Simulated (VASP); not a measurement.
Level of theory: PBE GGA, VASP's PBE PAW potentials (set 64) (plane waves; VASP).

VASP input:

POSCAR:
```
NSi62
1.0
 10.9370747000   0.0000000000   0.0000000000
  0.0000000000  10.9370747000   0.0000000000
  0.0000000000   0.0000000000  10.9370747000
Si N
62 1
direct
  0.4985827033   0.9991027856   0.9990662228
  0.6299216827   0.1218835538   0.1218229649
  0.7517980469   0.2481174984   0.9958116064
  0.8780570817   0.3698889747   0.1218516947
  0.7519172546   0.9961795876   0.2483296525
  0.8781934252   0.1217807297   0.3704606616
  0.0001771178   0.9997779767   0.9995566486
  0.1292105248   0.1233121931   0.1231515321
  0.2527664233   0.2508616151   0.9999536033
  0.3796928040   0.3757615446   0.1289880529
  0.4994828476   0.5004139089   0.0001756177
  0.6240834837   0.6199561843   0.1292103396
  0.7491244003   0.7471373070   0.0000361847
  0.8765859127   0.8707829941   0.1231884754
  0.2530450915   0.0004808265   0.2506392525
  0.3804083257   0.1296869020   0.3757011905
  0.5068170482   0.2466182253   0.2454221528
  0.7534318141   0.4929316830   0.2456220019
  0.8702609290   0.6194850232   0.3757929950
  0.4999066211   0.0006382283   0.5002089557
  0.6249419876   0.1296738873   0.6194712738
  0.7529853792   0.2473217751   0.4911022953
  0.8704329354   0.3750591781   0.6196453150
  0.7489644748   0.0006290489   0.7467093818
  0.8766992750   0.1232448118   0.8706209016
  0.0008889521   0.5014045693   0.9990971410
  0.1298969801   0.6219490671   0.1306564678
  0.2487642552   0.7512443079   0.0040178063
  0.3780154541   0.8700848861   0.1306856500
  0.0038944211   0.2479725169   0.2483118702
  0.1258051560   0.3746085277   0.3743086582
  0.2596679823   0.5003021861   0.2620450672
  0.3884786814   0.6114794290   0.4053389810
  0.4996655226   0.7403219329   0.2620925093
  0.6253749658   0.8741604820   0.3743011690
  0.0010475140   0.9989138923   0.5009284721
  0.1296919397   0.1307170058   0.6216924045
  0.2594495309   0.2621355280   0.4998334405
  0.3881536826   0.4050825657   0.6120207563
  0.5948889620   0.6117985477   0.6120229083
  0.7378696908   0.7405379855   0.4998258185
  0.8692682179   0.8702705962   0.6217168661
  0.2487564110   0.0044603186   0.7510041397
  0.3781211014   0.1306245962   0.8701272300
  0.5001936900   0.2619383002   0.7403109813
  0.6254532233   0.3745217283   0.8741012412
  0.7380646294   0.4998165001   0.7403341438
  0.8693399212   0.6218244855   0.8701549598
  0.9994665898   0.7469211970   0.2505769483
  0.1268063103   0.8730273841   0.3749476064
  0.9994427971   0.5001374696   0.5002798975
  0.1223558289   0.6270912788   0.6266799182
  0.2502346256   0.7497686311   0.5032567555
  0.3729084409   0.8776614832   0.6266597018
  0.9993641675   0.2510571804   0.7467686378
  0.1264076822   0.3750962415   0.8731836940
  0.2497829821   0.5039292412   0.7498860072
  0.3729422906   0.6270520554   0.8773765135
  0.4960568485   0.7501997515   0.7498319498
  0.6247657169   0.8735067812   0.8732050184
  0.9955778605   0.7512454502   0.7509906023
  0.1248575988   0.8751230186   0.8748925990
  0.4679307851   0.5320604379   0.5326694952
```

**INCAR**
```
! general
SYSTEM     = NSi62
PREC       = Normal
ENCUT      = 400
LREAL      = Auto
LASPH      = T
ISYM       = 0
NELECT     = 252.0

! electronic loop
EDIFF      = 1E-6
NELM       = 100
NELMIN     = 4
ALGO       = Fast

! smearing
ISMEAR     = 0
SIGMA      = 0.05

! functional
GGA        = PE

! spin
ISPIN      = 2
MAGMOM     = 63*0.0317
NUPDOWN    = 2

! output
LWAVE      = T
LCHARG     = F
LORBIT     = 11

! other
LHYPERFINE = T
```

**KPOINTS**
```
Automatic mesh
0
G
1 1 1
0 0 0
```

POTCAR, in this order: Si N (PBE.64 set). Program: vasp_gam. Read from the step before: WAVECAR.

Output

File OSZICAR:
```
       N       E                     dE             d eps       ncg     rms          rms(c)
DAV:   1    -0.341234845660E+03   -0.34123E+03   -0.11451E-04   728   0.154E-02    0.227E-02
RMM:   2    -0.341234822930E+03    0.22731E-04   -0.76637E-05   705   0.111E-02    0.154E-02
RMM:   3    -0.341234828429E+03   -0.54994E-05   -0.20561E-05   635   0.784E-03    0.869E-03
RMM:   4    -0.341234828009E+03    0.42034E-06   -0.47905E-06   536   0.344E-03
   1 F= -.34123483E+03 E0= -.34121845E+03  d E =-.327474E-01  mag=     2.0000
```

**OUTCAR**
```
------------------------ aborting loop because EDIFF is reached ----------------------------------------
  FORCE on cell =-STRESS in cart. coord.  units (eV):
  Direction    XX          YY          ZZ          XY          YZ          ZX
  --------------------------------------------------------------------------------------
  Total      -18.7097604    -18.8896227    -18.2071415     -5.7304410      4.9821886     -4.6243968
  in kB      -22.9126475    -23.1329134    -22.2971223     -7.0177048      6.1013679     -5.6632031
  external PRESSURE =     -22.7808944 kB  Pullay stress =       0.0000000 kB
  volume of cell :     1308.29
      direct lattice vectors                 reciprocal lattice vectors
    10.937074700  0.000000000  0.000000000     0.091432127  0.000000000  0.000000000
     0.000000000 10.937074700  0.000000000     0.000000000  0.091432127  0.000000000
     0.000000000  0.000000000 10.937074700     0.000000000  0.000000000  0.091432127
 POSITION                                       TOTAL-FORCE (eV/Angst)
 -----------------------------------------------------------------------------------
      5.45304     10.92726     10.92686         0.007580      0.001000      0.009053
      6.88950      1.33305      1.33239        -0.013960      0.000969     -0.000422
      8.22247      2.71368     10.89127        -0.000547     -0.003363      0.016254
      9.60338      4.04550      1.33270         0.000610      0.014544      0.002328
      8.22378     10.89529      2.71600         0.000433      0.015667     -0.005078
      9.60487      1.33192      4.05176        -0.005727      0.006690      0.026372
      0.00194     10.93465     10.93223         0.000735      0.002197      0.003450
      1.41319      1.34867      1.34692        -0.005891     -0.005451     -0.004727
      2.76453      2.74369     10.93657        -0.000362      0.007659     -0.002018
      4.15273      4.10973      1.41075        -0.008061     -0.007260      0.000970
      5.46288      5.47306      0.00192         0.005289     -0.005882     -0.003647
      6.82565      6.78051      1.41318         0.001211      0.007668     -0.000768
      8.19323      8.17150      0.00040        -0.006069     -0.000973      0.001037
      9.58729      9.52382      1.34732         0.003329      0.006219     -0.003853
      2.76757      0.00526      2.74126         0.009267      0.000368      0.005724
      4.16055      1.41840      4.10907         0.008484      0.009892     -0.008804
      5.54310      2.69728      2.68420         0.008735      0.019781      0.007373
      8.24034      5.39123      2.68639        -0.010200     -0.008799      0.014360
      9.51811      6.77535      4.11008        -0.010066     -0.012092     -0.010619
      5.46752      0.00698      5.47082         0.009098      0.001031     -0.008029
      6.83504      1.41825      6.77520         0.007006      0.005575     -0.000612
      8.23546      2.70498      5.37122        -0.006147      0.017219     -0.023562
      9.51999      4.10205      6.77711        -0.002206     -0.008473      0.001509
      8.19148      0.00688      8.16682         0.001337      0.003543     -0.004184
      9.58853      1.34794      9.52205         0.009747     -0.008008      0.000151
      0.00972      5.48390     10.92720        -0.006171     -0.008132      0.009838
      1.42069      6.80230      1.42900         0.006366      0.000477     -0.007742
      2.72075      8.21642      0.04394        -0.000575      0.003369      0.013551
      4.13438      9.51618      1.42932        -0.000426     -0.006812     -0.011533
      0.04259      2.71209      2.71581        -0.019152     -0.002017     -0.004187
      1.37594      4.09712      4.09384         0.014912      0.004748      0.009719
      2.84001      5.47184      2.86601        -0.002470     -0.004922      0.001017
      4.24882      6.68780      4.43322         0.002239     -0.003861      0.004542
      5.46488      8.09696      2.86653         0.003613      0.000503      0.000535
      6.83977      9.56076      4.09376        -0.004419     -0.011795      0.011789
      0.01146     10.92520      5.47869         0.003018     -0.000764     -0.004907
      1.41845      1.42966      6.79950         0.002367     -0.006501      0.005229
      2.83762      2.86700      5.46672        -0.001322      0.011991     -0.007458
      4.24527      4.43042      6.69372        -0.004206     -0.006035      0.010354
      6.50635      6.69129      6.69374         0.006707      0.004433      0.008477
      8.07014      8.09932      5.46663        -0.016190      0.001226     -0.001870
      9.50725      9.51821      6.79976         0.006030     -0.004453      0.003561
      2.72067      0.04878      8.21379         0.001908      0.006945     -0.010194
      4.13554      1.42865      9.51665         0.005201     -0.004117     -0.007202
      5.47066      2.86484      8.09684         0.002564      0.005927     -0.000976
      6.84063      4.09617      9.56011        -0.008134      0.008695     -0.010214
      8.07227      5.46653      8.09709        -0.006227     -0.002910     -0.001938
      9.50804      6.80094      9.51695         0.006175     -0.001417     -0.008490
     10.93124      8.16913      2.74058        -0.000880     -0.011597      0.004397
      1.38689      9.54837      4.10083         0.005430     -0.005921      0.011408
     10.93098      5.47004      5.47160        -0.004657     -0.009532     -0.005616
      1.33821      6.85854      6.85405         0.007748      0.001075      0.011116
      2.73683      8.20028      5.50416        -0.001194      0.003695     -0.007496
      4.07853      9.59905      6.85382        -0.002318     -0.001382      0.008967
     10.93012      2.74583      8.16746        -0.002152     -0.002919     -0.003537
      1.38253      4.10246      9.55008         0.005466      0.004832     -0.000644
      2.73190      5.51151      8.20156        -0.003719     -0.007859     -0.003882
      4.07890      6.85812      9.59593        -0.002024      0.000332     -0.003207
      5.42541      8.20499      8.20097         0.012563      0.003862     -0.003727
      6.83311      9.55361      9.55031        -0.004677     -0.009254     -0.003640
     10.88871      8.21643      8.21364        -0.008808     -0.002458     -0.005283
      1.36558      9.57129      9.56877         0.003986     -0.004094     -0.005356
      5.11779      5.81918      5.82585        -0.000197     -0.003080     -0.007663
 -----------------------------------------------------------------------------------
    total drift:                                0.017814      0.000604     -0.004104
  FREE ENERGIE OF THE ION-ELECTRON SYSTEM (eV)
  ---------------------------------------------------
  free  energy   TOTEN  =      -341.2348280087 eV

  energy  without entropy=     -341.2020806423  energy(sigma->0) =     -341.21845433

 total charge

# of ion       s       p       d       tot
------------------------------------------
    1        0.750   0.904   0.000   1.654
    2        0.740   0.939   0.000   1.679
    3        0.739   0.943   0.000   1.681
    4        0.740   0.939   0.000   1.679
    5        0.739   0.942   0.000   1.681
    6        0.740   0.939   0.000   1.679
    7        0.740   0.934   0.000   1.674
    8        0.738   0.940   0.000   1.678
    9        0.745   0.919   0.000   1.664
   10        0.743   0.923   0.000   1.666
   11        0.739   0.939   0.000   1.679
   12        0.743   0.922   0.000   1.665
   13        0.745   0.918   0.000   1.664
   14        0.738   0.940   0.000   1.678
   15        0.746   0.917   0.000   1.663
   16        0.743   0.920   0.000   1.663
   17        0.781   0.847   0.000   1.627
   18        0.780   0.845   0.000   1.626
   19        0.743   0.920   0.000   1.663
   20        0.739   0.939   0.000   1.678
   21        0.743   0.921   0.000   1.664
...
```
(Selected blocks of OUTCAR.)

At this cut-off the stress carries a Pulay error, which pulls relaxed volumes low. The cell is charged, with a uniform compensating background.  The supercell is sampled at Γ alone, which is coarse: total energies, pressure and levels can be off, energies of defects by several tenths of an eV.

The cell is a supercell with a defect, built from Si (diamond): N_Si-vac_Si, charge +1. NUPDOWN = 2 holds it in a triplet. The highest filled spin-up level (5.89 eV) lies above the lowest empty spin-down level (5.56 eV), so this is a forced spin state and shouldn't be taken for the ground state.
